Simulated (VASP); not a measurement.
# YTe (Pm-3m) in VASP: a series of runs

The runs below take YTe through single point, with PBEsol.

Everything below comes from runs of VASP 6.6.1. Logs are shortened: lines on timing, memory, paths and dates and some standing lists are left out, and cuts for length are marked.

### Step 1. The cell of the first run

Symmetry: Pm-3m, No. 221, cubic system. Conventional cell: a = 3.692 Å, b = 3.692 Å, c = 3.692 Å, α = 90.00°, β = 90.00°, γ = 90.00°. Within 4.2 Å of Y (site symmetry m-3m) lie 8 Te at 3.20 Å and 6 Y at 3.69 Å. Te (site symmetry m-3m) has 8 Y at 3.20 Å and 6 Te at 3.69 Å within 4.2 Å.

### Step 2. Single point, PBEsol (25.17 Å³/atom)

File INCAR:

```
SYSTEM = YTe
PREC = Accurate
ENCUT = 520
EDIFF = 1E-6
ISMEAR = 0
SIGMA = 0.05
LREAL = .False.
LASPH = .True.
NELM = 80
ALGO = Normal
ISIF = 2
LWAVE = .False.
LCHARG = .False.
GGA = PS
NBANDS = 16
```

File KPOINTS:

```
Automatic mesh
0
Gamma
  8 8 8
  0 0 0
```

File POSCAR:

```
YTe
1.0
    3.6924582669      0.0000000000      0.0000000000
    0.0000000000      3.6924582669      0.0000000000
    0.0000000000      0.0000000000      3.6924582669
Y Te
1 1
Direct
    0.0000000000      0.0000000000      0.0000000000
    0.5000000000      0.5000000000      0.5000000000
```

Potentials or basis: VASP PAW PBE potentials, release 64 (Y_sv, Te).

Started as:

```
$ cat potpaw_PBE.64/Y_sv/POTCAR potpaw_PBE.64/Te/POTCAR > POTCAR
$ mpirun -np 1 vasp_std > vasp.out
```

OUTCAR:

```text
SYSTEM = YTe
   PREC = Accurate
   ENCUT = 520
   EDIFF = 1E-6
   ISMEAR = 0
   LREAL = .False.
   LASPH = .True.
   NELM = 80
   ISIF = 2
   GGA = PS

 ion  position               nearest neighbor table
   1  0.000  0.000  0.000-   2 3.20   2 3.20   2 3.20   2 3.20   2 3.20   2 3.20   2 3.20   2 3.20

   2  0.500  0.500  0.500-   1 3.20   1 3.20   1 3.20   1 3.20   1 3.20   1 3.20   1 3.20   1 3.20

  LATTYP: Found a simple cubic cell.
 ALAT       =     3.6924582669

  Lattice vectors:

 A1 = (   3.6924582669,   0.0000000000,   0.0000000000)
 A2 = (   0.0000000000,   3.6924582669,   0.0000000000)
 A3 = (   0.0000000000,   0.0000000000,   3.6924582669)

Analysis of symmetry for initial positions (statically):
=====================================================================
 Subroutine PRICEL returns:
 Original cell was already a primitive cell.

 Routine SETGRP: Setting up the symmetry group for a
 simple cubic supercell.

 Subroutine GETGRP returns: Found 48 space group operations
 (whereof 48 operations were pure point group operations)
 out of a pool of 48 trial point group operations.

The static configuration has the point symmetry O_h .

Analysis of symmetry for dynamics (positions and initial velocities):
=====================================================================
 Subroutine PRICEL returns:
 Original cell was already a primitive cell.

 Routine SETGRP: Setting up the symmetry group for a
 simple cubic supercell.

 Subroutine GETGRP returns: Found 48 space group operations
 (whereof 48 operations were pure point group operations)
 out of a pool of 48 trial point group operations.

The dynamic configuration has the point symmetry O_h .

 Subroutine INISYM returns: Found 48 space group operations
 (whereof 48 operations are pure point group operations),
 and found     1 'primitive' translations

----------------------------------------------------------------------------------------

                                     Primitive cell

  volume of cell :      50.3439

  direct lattice vectors                    reciprocal lattice vectors
     3.692458267  0.000000000  0.000000000     0.270822289  0.000000000  0.000000000
     0.000000000  3.692458267  0.000000000     0.000000000  0.270822289  0.000000000
     0.000000000  0.000000000  3.692458267     0.000000000  0.000000000  0.270822289

  length of vectors
     3.692458267  3.692458267  3.692458267     0.270822289  0.270822289  0.270822289

  position of ions in fractional coordinates (direct lattice)
     0.000000000  0.000000000  0.000000000
     0.500000000  0.500000000  0.500000000

  ion indices of the primitive-cell ions
[... 79 lines left out ...]
   IBRION =     -1    ionic relax: 0-MD 1-quasi-New 2-CG
   NFREE  =      0    steps in history (QN), initial steepest desc. (CG)
   ISIF   =      2    stress and relaxation
   ISYM   =      2    0-nonsym 1-usesym 2-fastsym
   POTIM  = 0.5000    time-step for ionic-motion
   TEBEG  =    0.0;   TEEND  =   0.0 temperature during run
   PSTRESS=    0.0 pullay stress
   NELECT =      17.0000    total number of electrons
   NUPDOWN=      -1.0000    fix difference up-down
   EMIN   =  10.00;   EMAX   =-10.00  energy-range for DOS
   EFERMI =   0.00;   METHOD = LEGACY
   ISMEAR =     0;   SIGMA  =   0.05  broadening in eV -4-tet -1-fermi 0-gaus
   EFERMI_NEDOS =   21; number of points for ismear=-14 and -15
   IALGO  =     38    algorithm
   IMIX   =      4    mixing-type and parameters
     AMIX     =   0.40;   BMIX     =  1.00
     AMIX_MAG =   1.60;   BMIX_MAG =  1.00
  volume/ion in A,a.u.               =      25.17       169.87
  Fermi-wavevector in a.u.,A,eV,Ry     =   1.140011  2.154308 17.682459  1.299624
  Thomas-Fermi vector in A             =   2.276713
   LORBIT       =      0    0 simple, 1 ext, 2 COOP (PROOUT), +10 PAW based schemes
   GGA     = PS    functional components
   LHFCALC =     F    Hartree Fock is set to
   AEXX    =    0.0000 exact exchange contribution
   IVDW    =     0    specifies the selected vdW correction
   LEPSILON=     F    determine dielectric tensor
   LRPA    =     F    only Hartree local field effects (RPA)
 non-spin polarized calculation
 Gauss-broadening in eV      SIGMA  =   0.05
  energy-cutoff  :      520.00
  volume of cell :       50.34
 maximum number of plane-waves:      1376
 NGX is ok and might be reduce to    28
   NGX = 13   NGY = 13   NGZ = 13

 number of electron      17.0000001 magnetization

 Free energy of the ion-electron system (eV)
  ---------------------------------------------------
  ext. energy  EPLUGINS =         0.00000000
  ---------------------------------------------------
  free energy    TOTEN  =       -12.85639555 eV

  energy without entropy =      -12.85235342  energy(sigma->0) =      -12.85437449

 E-fermi :   7.4302     XC(G=0): -10.6446

 val. band max:        7.4134720997   @ k =   0.5000   0.1250   0.1250
 cond. band min:       7.4408847306   @ k =   0.2500   0.2500   0.0000
 fundamental gap:      0.0274126308
 Fermi energy:         7.4301806331

 k-point     1 :       0.0000    0.0000    0.0000
  band No.  band energies     occupation
      1     -35.4492      2.00000
      2     -15.4040      2.00000
      3     -15.4040      2.00000
      4     -15.4040      2.00000
      5      -5.6614      2.00000
      6       6.1052      2.00000
[... 433 lines left out ...]
      3     -15.5915      2.00000
      4     -15.3901      2.00000
      5      -4.0289      2.00000
      6       2.4216      2.00000
[... 8 lines left out ...]
     15      14.6033      0.00000
     16      15.8091      0.00000

 [... further k-points ...]

------------------------ aborting loop because EDIFF is reached ----------------------------------------

  FORCE on cell =-STRESS in cart. coord.  units (eV):
  Direction    XX          YY          ZZ          XY          YZ          ZX
  --------------------------------------------------------------------------------------
  -------------------------------------------------------------------------------------
  Total        0.6848805      0.6848805      0.6848805      0.0000000      0.0000000     -0.0000000
  in kB       21.7960914     21.7960914     21.7960914      0.0000000      0.0000000     -0.0000000
  external PRESSURE =      21.7960914 kB  Pullay stress =       0.0000000 kB

 VOLUME and BASIS-vectors are now :
 -----------------------------------------------------------------------------
  energy-cutoff  :      520.00
  volume of cell :       50.34
      direct lattice vectors                 reciprocal lattice vectors
     3.692458267  0.000000000  0.000000000     0.270822289  0.000000000  0.000000000
     0.000000000  3.692458267  0.000000000     0.000000000  0.270822289  0.000000000
     0.000000000  0.000000000  3.692458267     0.000000000  0.000000000  0.270822289

 POSITION                                       TOTAL-FORCE (eV/Angst)
 -----------------------------------------------------------------------------------
      0.00000      0.00000      0.00000         0.000000      0.000000      0.000000
      1.84623      1.84623      1.84623         0.000000      0.000000      0.000000
 -----------------------------------------------------------------------------------
    total drift:                               -0.000000      0.000000     -0.000000

  FREE ENERGIE OF THE ION-ELECTRON SYSTEM (eV)
  ---------------------------------------------------
  free  energy   TOTEN  =       -12.8563955503 eV

  energy  without entropy=      -12.8523534244  energy(sigma->0) =      -12.85437449
```

It took 12 s on 1 thread of Intel Xeon 6975P-C (Granite Rapids), shared host; peak memory 0.18 GiB.

Results:

| Property | Result |
| --- | --- |
| Free energy | -12.8564 eV |
| Pressure | 2.2 GPa |
| Band gap on the k mesh | zero (an odd number of electrons rules out a gap without spin polarisation) |

Caveat: the PAW data sets were made with another functional, which shifts forces and pressure a little; spin-orbit coupling is left out, which moves the levels of the heavy elements.

### Step 3. Single point, PBEsol (25.36 Å³/atom)

This run uses another cell than the first one, of 25.36 Å³/atom.

File INCAR:

```
SYSTEM = YTe
ALGO = Normal ; EDIFF = 1E-6
ENCUT = 520 ; GGA = PS
ISIF = 2 ; ISMEAR = 0
LASPH = .True. ; LCHARG = .True.
LELF = .True. ; LREAL = .False.
LVHAR = .True. ; LWAVE = .False.
NBANDS = 16 ; NELM = 60
PREC = Accurate ; SIGMA = 0.05
```

File KPOINTS:

```
k-points
0
Gamma
  8 8 8
  0 0 0
```

File POSCAR:

```
YTe
1.0
    3.7014195091      0.0000000000      0.0000000000
    0.0000000000      3.7014195091      0.0000000000
    0.0000000000      0.0000000000      3.7014195091
Y Te
1 1
Direct
    0.0000000000      0.0000000000      0.0000000000
    0.5000000000      0.5000000000      0.5000000000
```

Potentials or basis: VASP PAW PBE potentials, release 64 (Y_sv, Te).

Started as:

```
$ cat potpaw_PBE.64/Y_sv/POTCAR potpaw_PBE.64/Te/POTCAR > POTCAR
$ mpirun -np 1 vasp_std > vasp.out
```

OUTCAR:

```text
SYSTEM = YTe
   EDIFF = 1E-6
   ENCUT = 520
   GGA = PS
   ISIF = 2
   ISMEAR = 0
   LASPH = .True.
   LREAL = .False.
   NELM = 60
   PREC = Accurate

 ion  position               nearest neighbor table
   1  0.000  0.000  0.000-   2 3.21   2 3.21   2 3.21   2 3.21   2 3.21   2 3.21   2 3.21   2 3.21

   2  0.500  0.500  0.500-   1 3.21   1 3.21   1 3.21   1 3.21   1 3.21   1 3.21   1 3.21   1 3.21

  LATTYP: Found a simple cubic cell.
 ALAT       =     3.7014195091

  Lattice vectors:

 A1 = (   3.7014195091,   0.0000000000,   0.0000000000)
 A2 = (   0.0000000000,   3.7014195091,   0.0000000000)
 A3 = (   0.0000000000,   0.0000000000,   3.7014195091)

Analysis of symmetry for initial positions (statically):
=====================================================================
 Subroutine PRICEL returns:
 Original cell was already a primitive cell.

 Routine SETGRP: Setting up the symmetry group for a
 simple cubic supercell.

 Subroutine GETGRP returns: Found 48 space group operations
 (whereof 48 operations were pure point group operations)
 out of a pool of 48 trial point group operations.

The static configuration has the point symmetry O_h .

Analysis of symmetry for dynamics (positions and initial velocities):
[... 161 lines left out ...]

 val. band max:        7.3503533377   @ k =   0.3750   0.1250   0.1250
 cond. band min:       7.3761452597   @ k =   0.2500   0.2500   0.0000
 fundamental gap:      0.0257919220
 Fermi energy:         7.3648696984

 k-point     1 :       0.0000    0.0000    0.0000
  band No.  band energies     occupation
      1     -35.5421      2.00000
      2     -15.4958      2.00000
      3     -15.4958      2.00000
      4     -15.4958      2.00000
      5      -5.6971      2.00000
      6       6.0273      2.00000
[... 433 lines left out ...]
      3     -15.6783      2.00000
      4     -15.4824      2.00000
      5      -4.0842      2.00000
      6       2.3725      2.00000
[... 8 lines left out ...]
     15      14.4946      0.00000
     16      15.6817      0.00000

 [... further k-points ...]

------------------------ aborting loop because EDIFF is reached ----------------------------------------

  FORCE on cell =-STRESS in cart. coord.  units (eV):
  Direction    XX          YY          ZZ          XY          YZ          ZX
  --------------------------------------------------------------------------------------
  -------------------------------------------------------------------------------------
  Total        0.5049098      0.5049098      0.5049098      0.0000000     -0.0000000      0.0000000
  in kB       15.9521577     15.9521577     15.9521577      0.0000000     -0.0000000      0.0000000
  external PRESSURE =      15.9521577 kB  Pullay stress =       0.0000000 kB

 VOLUME and BASIS-vectors are now :
 -----------------------------------------------------------------------------
  energy-cutoff  :      520.00
  volume of cell :       50.71
      direct lattice vectors                 reciprocal lattice vectors
     3.701419509  0.000000000  0.000000000     0.270166621  0.000000000  0.000000000
     0.000000000  3.701419509  0.000000000     0.000000000  0.270166621  0.000000000
     0.000000000  0.000000000  3.701419509     0.000000000  0.000000000  0.270166621

 POSITION                                       TOTAL-FORCE (eV/Angst)
 -----------------------------------------------------------------------------------
      0.00000      0.00000      0.00000         0.000000      0.000000      0.000000
      1.85071      1.85071      1.85071         0.000000      0.000000      0.000000
 -----------------------------------------------------------------------------------
    total drift:                               -0.000000      0.000000     -0.000000

  FREE ENERGIE OF THE ION-ELECTRON SYSTEM (eV)
  ---------------------------------------------------
  free  energy   TOTEN  =       -12.8606383171 eV

  energy  without entropy=      -12.8564929870  energy(sigma->0) =      -12.85856565
```

stdout:

```text
POSCAR found type information on POSCAR Y Te
 POSCAR found :  2 types and       2 ions
 scaLAPACK will be used
 -----------------------------------------------------------------------------
|                                                                             |
|                                                                             |
|     You enforced a specific xc type in the INCAR file but a different       |
|     I HOPE YOU KNOW WHAT YOU ARE DOING!                                     |
|                                                                             |
 -----------------------------------------------------------------------------

 LDA part: xc-table for (Slater+PW92), standard interpolation
 POSCAR, INCAR and KPOINTS ok, starting setup
 FFT: planning ... GRIDC
 FFT: planning ... GRID_SOFT
 FFT: planning ... GRID
 WAVECAR not read
 entering main loop
```

Wall time 12 s (1 thread of Intel Xeon 6975P-C (Granite Rapids), shared host); peak memory 0.19 GiB.

What came out:

```
Free energy            : -12.8606 eV
Pressure               : 1.6 GPa
Band gap on the k mesh : zero (an odd number of electrons rules out a gap without spin polarisation)
```

Caveat: the PAW data sets were made with another functional, which shifts forces and pressure a little; spin-orbit coupling is left out, which moves the levels of the heavy elements.
